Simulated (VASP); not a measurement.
# Hf2Pd2Se2Br2O3 (P1) in VASP: notebook, part 2 of 2

VASP 6.6.1. Earlier steps stand in the parts before.

## 3. Single point, PBE

This run uses another cell than the first one, of 18.08 Å³/atom.

INCAR reads:

```
SYSTEM = Hf2Pd2Se2Br2O3
  PREC = Accurate
  ENCUT = 520
  EDIFF = 1E-6
  ISMEAR = -1
  SIGMA = 0.05
  LREAL = .False.
  LASPH = .True.
  NELM = 100
  ALGO = Normal
  ISIF = 2
  LWAVE = .False.
  LCHARG = .False.
  GGA = PE
  NBANDS = 53
```

KPOINTS reads:

```
Automatic mesh
0
Gamma
  4 4 3
  0 0 0
```

POSCAR reads:

```
Hf2Pd2Se2Br2O3
1.0
    5.6355358466      0.0209999526      0.0242964288
   -0.4898028869      5.6204013597     -0.1147831054
   -1.4312934674     -0.9859979767      6.2907854324
Hf Pd Se Br O
2 2 2 2 3
Direct
    0.7435998369      0.3949769179      0.3449301382
    0.2902193099      0.4584801298      0.5969732092
    0.9172754230      0.1333287133      0.8567775904
    0.2491560460      0.8986816676      0.3541181758
    0.6230221958      0.4020274256      0.9332547241
    0.6327366179      0.7962504968      0.5377847854
    0.8363425950      0.9668527270      0.1518937142
    0.2449249939      0.8401340746      0.8815607648
    0.9618271257      0.2971122859      0.6007374451
    0.4262393126      0.2389527537      0.3919404349
    0.0746665433      0.5732028076      0.3500490180
```

Potentials or basis: VASP PAW PBE potentials, release 64 (Hf_pv, Pd, Se, Br, O).

Launch:

```
cat potpaw_PBE.64/Hf_pv/POTCAR potpaw_PBE.64/Pd/POTCAR potpaw_PBE.64/Se/POTCAR potpaw_PBE.64/Br/POTCAR potpaw_PBE.64/O/POTCAR > POTCAR
mpirun -np 1 vasp_std > vasp.out
```

OUTCAR:

```text
SYSTEM = Hf2Pd2Se2Br2O3
   PREC = Accurate
   ENCUT = 520
   EDIFF = 1E-6
   ISMEAR = -1
   LREAL = .False.
   LASPH = .True.
   NELM = 100
   ISIF = 2
   GGA = PE

 ion  position               nearest neighbor table
   1  0.744  0.395  0.345-   9 2.03  10 2.03  11 2.04   6 2.61   5 2.63   7 2.70   2 3.13   2 3.34

   2  0.290  0.458  0.597-   9 2.00  10 2.00  11 2.02   5 2.64   8 2.69   6 2.73   1 3.13   4 3.14
                             4 3.28   1 3.34   3 3.53
   3  0.917  0.133  0.857-   9 2.08   7 2.38   5 2.42   8 2.58   6 2.72   2 3.53
   4  0.249  0.899  0.354-  11 2.00  10 2.04   6 2.40   7 2.51   8 3.05   2 3.14   2 3.28
   5  0.623  0.402  0.933-   3 2.42   1 2.63   2 2.64
   6  0.633  0.796  0.538-   4 2.40   1 2.61   3 2.72   2 2.73
   7  0.836  0.967  0.152-   3 2.38   4 2.51   1 2.70
   8  0.245  0.840  0.882-   3 2.58   2 2.69   4 3.05
   9  0.962  0.297  0.601-   2 2.00   1 2.03   3 2.08
  10  0.426  0.239  0.392-   2 2.00   1 2.03   4 2.04
  11  0.075  0.573  0.350-   4 2.00   2 2.02   1 2.04

  LATTYP: Found a triclinic cell.
 ALAT       =     6.5264672187
 B/A-ratio  =     1.2191650135
 C/A-ratio  =     1.5830514097
 COS(alpha) =     0.0021135494
 COS(beta)  =     0.5965253370
 COS(gamma) =     0.7131138830

  Lattice vectors:

 A1 = (   1.4312934674,   0.9859979767,  -6.2907854324)
 A2 = (   1.9210963543,  -4.6344033830,  -6.1760023270)
 A3 = (  -4.6940452661,   6.5853993838,  -6.4298649666)

Analysis of symmetry for initial positions (statically):
=====================================================================
 Subroutine PRICEL returns:
 Original cell was already a primitive cell.

 Routine SETGRP: Setting up the symmetry group for a
 triclinic supercell.

 Subroutine GETGRP returns: Found  1 space group operations
[... 155 lines left out ...]
     AMIX_MAG =   1.60;   BMIX_MAG =  1.00
  volume/ion in A,a.u.               =      18.08       122.02
  Fermi-wavevector in a.u.,A,eV,Ry     =   1.228275  2.321104 20.526567  1.508660
  Thomas-Fermi vector in A             =   2.363207
   LORBIT       =      0    0 simple, 1 ext, 2 COOP (PROOUT), +10 PAW based schemes
   GGA     = PE    functional components
   LHFCALC =     F    Hartree Fock is set to
   AEXX    =    0.0000 exact exchange contribution
   IVDW    =     0    specifies the selected vdW correction
   LEPSILON=     F    determine dielectric tensor
   LRPA    =     F    only Hartree local field effects (RPA)
 non-spin polarized calculation
  energy-cutoff  :      520.00
  volume of cell :      198.89
 maximum number of plane-waves:      5378
 NGX is ok and might be reduce to    42
   NGX = 21   NGY = 21   NGZ = 25

 number of electron      84.0000007 magnetization

 Free energy of the ion-electron system (eV)
  ---------------------------------------------------
  ext. energy  EPLUGINS =         0.00000000
  ---------------------------------------------------
  free energy    TOTEN  =       -70.55799328 eV

  energy without entropy =      -70.55139471  energy(sigma->0) =      -70.55469399

 E-fermi :   4.5560     XC(G=0): -10.3675

 val. band max:        4.4895176244   @ k =   0.5000  -0.0000   0.0000
 cond. band min:       4.6446935117   @ k =   0.5000   0.5000   0.0000
 fundamental gap:      0.1551758872
 Fermi energy:         4.5560486744

 k-point     1 :       0.0000    0.0000    0.0000
  band No.  band energies     occupation
      1     -26.9553      2.00000
      2     -26.6959      2.00000
      3     -26.6619      2.00000
      4     -26.6036      2.00000
      5     -26.5579      2.00000
      6     -26.4322      2.00000
[... 1333 lines left out ...]
     52       9.5871      0.00000
     53      10.0680      0.00000

 [... further k-points ...]
[... 5 lines left out ...]
  --------------------------------------------------------------------------------------
  -------------------------------------------------------------------------------------
  Total       11.4456353     11.7560532     11.7314179     -0.1375084      0.0190799     -0.0305926
  in kB       92.2006148     94.7011943     94.5027443     -1.1077024      0.1536987     -0.2464396
  external PRESSURE =      93.8015178 kB  Pullay stress =       0.0000000 kB

 VOLUME and BASIS-vectors are now :
 -----------------------------------------------------------------------------
  energy-cutoff  :      520.00
  volume of cell :      198.89
      direct lattice vectors                 reciprocal lattice vectors
     5.635535847  0.020999953  0.024296429     0.177199764  0.016318092  0.042874530
    -0.489802887  5.620401360 -0.114783105    -0.000784660  0.178422334  0.027786829
    -1.431293467 -0.985997977  6.290785432    -0.000698702  0.003192510  0.159304076

 POSITION                                       TOTAL-FORCE (eV/Angst)
 -----------------------------------------------------------------------------------
      3.50343      1.89544      2.14261         0.074650     -0.052501      0.104192
      0.55653      1.99432      3.70986        -0.081737     -0.018864     -0.139647
      3.87773     -0.07616      5.39679         0.010227      0.002011     -0.020946
      0.45710      4.70702      2.13058        -0.000400      0.006005     -0.001171
      1.97839      1.35245      5.83990        -0.025565      0.010810      0.002495
      2.40608      3.95828      3.30707         0.002180     -0.037516      0.004851
      4.02227      5.30190      0.86487        -0.021433      0.022225      0.023765
     -0.29299      3.85782      5.45523         0.015140     -0.030591     -0.024712
      4.41505      1.09776      3.76838         0.047650      0.104395     -0.095130
      1.72407      0.96551      2.44854         0.056400      0.122545      0.050950
     -0.36099      2.87805      2.13810        -0.077112     -0.128519      0.095353
 -----------------------------------------------------------------------------------
    total drift:                                0.000459     -0.000132     -0.000121

  FREE ENERGIE OF THE ION-ELECTRON SYSTEM (eV)
  ---------------------------------------------------
  free  energy   TOTEN  =       -70.5579932765 eV

  energy  without entropy=      -70.5513947085  energy(sigma->0) =      -70.55469399
```

Wall time 5.1 min (1 thread of Intel Xeon Platinum 8375C at 2.90GHz (Ice Lake), shared host); peak memory 0.46 GiB.

Results:

* Free energy: -70.5580 eV
* Pressure: 9.4 GPa
* Largest force: 0.178 eV/Å
* Band gap on the k mesh: 0.16 eV (least direct gap 0.44 eV)

Forces in eV/Å, atoms in the order of the input:
```
Hf   0.075 -0.053  0.104
Hf  -0.082 -0.019 -0.140
Pd   0.010  0.002 -0.021
Pd   0.000  0.006 -0.001
Se  -0.026  0.011  0.002
Se   0.002 -0.038  0.005
Br  -0.021  0.022  0.024
Br   0.015 -0.031 -0.025
O    0.048  0.104 -0.095
O    0.056  0.123  0.051
O   -0.077 -0.129  0.095
```

Caveat: the cell stands under pressure; spin-orbit coupling is left out, which moves the levels of the heavy elements. A k mesh can miss the band edges.
